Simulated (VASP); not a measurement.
Method: LDA (Ceperley-Alder, Perdew-Zunger), VASP's LDA PAW potentials (set 64) (plane waves; VASP 6.6.1).

VASP input:

### KPOINTS
```
Automatic mesh
0
Gamma
4 6 6
0 0 0
```

INCAR:
```
! general
SYSTEM              = ZnSe
PREC                = Accurate
ENCUT               = 500
LREAL               = .FALSE.
LASPH               = .TRUE.

! electronic loop
EDIFF               = 1E-6
NELM                = 100
ALGO                = Normal
LMAXMIX             = 4

! smearing
ISMEAR              = 0
SIGMA               = 0.05

! ions
IBRION              = 2
NSW                 = 30
ISIF                = 3
EDIFFG              = -0.01

! output
LWAVE               = .FALSE.
LCHARG              = .FALSE.

! other
LATTICE_CONSTRAINTS = .FALSE. .FALSE. .TRUE.
```

File POSCAR:
```
ZnSe
1
    5.5618511029     0.0000000000     0.0000000000
    0.0000000000     3.9431013599     0.0000000000
    0.0000000000     0.0000000000     3.9537468272
Zn Se
2 2
Direct
  0.0000000000   0.0000000000   0.0000000000
  0.5000000000   0.5000000000   0.5000000000
  0.2500000000   0.0000000000   0.5000000000
  0.7500000000   0.5000000000   0.0000000000
```

POTCAR, in this order: Zn Se (LDA.64 set). Program: vasp_std.

What VASP printed:

File OSZICAR:
```
       N       E                     dE             d eps       ncg     rms          rms(c)
DAV:   1     0.224038271693E+03    0.22404E+03   -0.17137E+04  2112   0.185E+03
DAV:   2     0.570535065845E+01   -0.21833E+03   -0.21389E+03  2184   0.362E+02
DAV:   3    -0.149399773822E+02   -0.20645E+02   -0.20545E+02  2472   0.112E+02
DAV:   4    -0.153606980866E+02   -0.42072E+00   -0.42033E+00  2364   0.161E+01
DAV:   5    -0.153642965883E+02   -0.35985E-02   -0.35982E-02  2474   0.146E+00    0.775E+00
DAV:   6    -0.147727929840E+02    0.59150E+00   -0.15649E+00  2770   0.370E+01    0.575E+00
DAV:   7    -0.147511723514E+02    0.21621E-01   -0.10389E+00  2190   0.651E+00    0.209E+00
DAV:   8    -0.147417707924E+02    0.94016E-02   -0.29211E-02  2748   0.236E+00    0.658E-01
DAV:   9    -0.147402366890E+02    0.15341E-02   -0.79427E-03  2868   0.152E+00    0.110E-01
DAV:  10    -0.147402365609E+02    0.12813E-06   -0.37794E-04  2662   0.308E-01    0.663E-02
DAV:  11    -0.147402526817E+02   -0.16121E-04   -0.90208E-05  3106   0.109E-01    0.925E-03
DAV:  12    -0.147402511203E+02    0.15614E-05   -0.21071E-05  2834   0.952E-02    0.351E-03
DAV:  13    -0.147402512775E+02   -0.15713E-06   -0.17131E-06  1524   0.213E-02
   1 F= -.14740251E+02 E0= -.14740251E+02  d E =-.147403E+02
       N       E                     dE             d eps       ncg     rms          rms(c)
DAV:   1    -0.147412250969E+02   -0.97398E-03   -0.27453E-02  2442   0.203E+00    0.224E-01
DAV:   2    -0.147405250827E+02    0.70001E-03   -0.43121E-03  2430   0.131E+00    0.957E-02
DAV:   3    -0.147403705926E+02    0.15449E-03   -0.21412E-04  2382   0.160E-01    0.470E-02
DAV:   4    -0.147403249717E+02    0.45621E-04   -0.74995E-05  2338   0.851E-02    0.107E-02
DAV:   5    -0.147403245374E+02    0.43428E-06   -0.20286E-05  2466   0.656E-02    0.448E-03
DAV:   6    -0.147403247049E+02   -0.16750E-06   -0.40457E-06  1830   0.309E-02
   2 F= -.14740325E+02 E0= -.14740325E+02  d E =-.734275E-04
```

OUTCAR:
```
------------------------ aborting loop because EDIFF is reached ----------------------------------------
  FORCE on cell =-STRESS in cart. coord.  units (eV):
  Direction    XX          YY          ZZ          XY          YZ          ZX
  --------------------------------------------------------------------------------------
  Total        0.0662721      0.0583400      0.0055033      0.0000000      0.0000000      0.0000000
  in kB        1.2262089      1.0794447      0.1018260      0.0000000      0.0000000      0.0000000
  external PRESSURE =       0.8024932 kB  Pullay stress =       0.0000000 kB
  volume of cell :       86.59
      direct lattice vectors                 reciprocal lattice vectors
     5.561851103  0.000000000  0.000000000     0.179796255  0.000000000  0.000000000
     0.000000000  3.943101360  0.000000000     0.000000000  0.253607480  0.000000000
     0.000000000  0.000000000  3.948385131     0.000000000  0.000000000  0.253268100
  FREE ENERGIE OF THE ION-ELECTRON SYSTEM (eV)
  ---------------------------------------------------
  free  energy   TOTEN  =       -14.7403247049 eV

  energy  without entropy=      -14.7403247049  energy(sigma->0) =      -14.74032470

 reached required accuracy - stopping structural energy minimisation
```
(Selected blocks of OUTCAR.)

File CONTCAR:
```
ZnSe
   1.00000000000000
     5.5618511029000004    0.0000000000000000    0.0000000000000000
     0.0000000000000000    3.9431013599000000    0.0000000000000000
     0.0000000000000000    0.0000000000000000    3.9483851310952125
  Zn              Se
     2     2
Direct
     0.0001471441725422    0.0000000000000000    1.0000000000000000
     0.5001471441725421    0.5000000000000000    0.5000000000000000
     0.2498528558274578    0.0000000000000000    0.5000000000000000
     0.7498528558274579    0.5000000000000000    1.0000000000000000
```

The compound is ZnSe in the zinc blende structure. This cell stands for a (110) film, as a periodic bulk cell without surfaces, held at an in-plane strain of +0 % and +0 % while the third axis relaxes. In ideal zinc blende the second and third axes would be equal, at the first divided by √2. The small departures from this here, and the small change of the third axis, are numerical (k-mesh and stopping threshold), not a property of ZnSe. Symmetry was kept, so distortions that lower it aren't found.
